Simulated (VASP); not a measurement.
A convergence study with VASP on NbN (space group no. 225 when undisturbed): a few settings are varied, all else stays as given below, so the limit is that of these other settings. One atom is moved off its site, so that forces are finite.

```
NbN
1.0
    0.00000     2.18403     2.18403
    2.18403     0.00000     2.18403
    2.18403     2.18403     0.00000
Nb N
1 1
Cartesian
  0.00000   0.00000   0.05000
  2.18403   2.18403   2.18403
```

Method: PBEsol GGA, VASP's PBE PAW potentials (set 64) (plane waves; VASP). The last row used: 400 eV cut-off, 13×13×13 Γ-centred mesh, Gaussian smearing of 0.10 eV, potentials Nb_sv N.

| setting | E (eV/atom) | pressure (GPa) | irreducible k-points |
|---|---|---|---|
| EDIFF = 1E-01 | -10.9474 | 4.30 | 196 |
| EDIFF = 1E-02 | -10.9471 | -3.31 | 196 |
| EDIFF = 1E-03 | -10.9470 | -2.67 | 196 |
| EDIFF = 1E-04 | -10.9470 | -1.26 | 196 |
| EDIFF = 1E-05 | -10.9470 | -1.19 | 196 |
| EDIFF = 1E-06 | -10.9470 | -1.18 | 196 |
| EDIFF = 1E-07 | -10.9470 | -1.17 | 196 |
| EDIFF = 1E-08 | -10.9470 | -1.16 | 196 |
| EDIFF = 1E-10 | -10.9470 | -1.16 | 196 |

The pressure needs a much tighter EDIFF than the energy does. At the loosest thresholds it is still off by several GPa and even changes sign, while the energy has almost settled.

VASP warned of too few bands at EDIFF = 1E-01; EDIFF = 1E-02; EDIFF = 1E-03; EDIFF = 1E-04; EDIFF = 1E-05; EDIFF = 1E-06; EDIFF = 1E-07; EDIFF = 1E-08; EDIFF = 1E-10.

Left out are rungs that failed or repeat a setting and relaxations that didn't move; long series are thinned to 24 rows.

The structure is a typed NbN crystal (space group no. 225). The cell was not relaxed at this level, it is distorted from the ideal structure. VASP warned that the highest band is occupied, so more bands are needed.
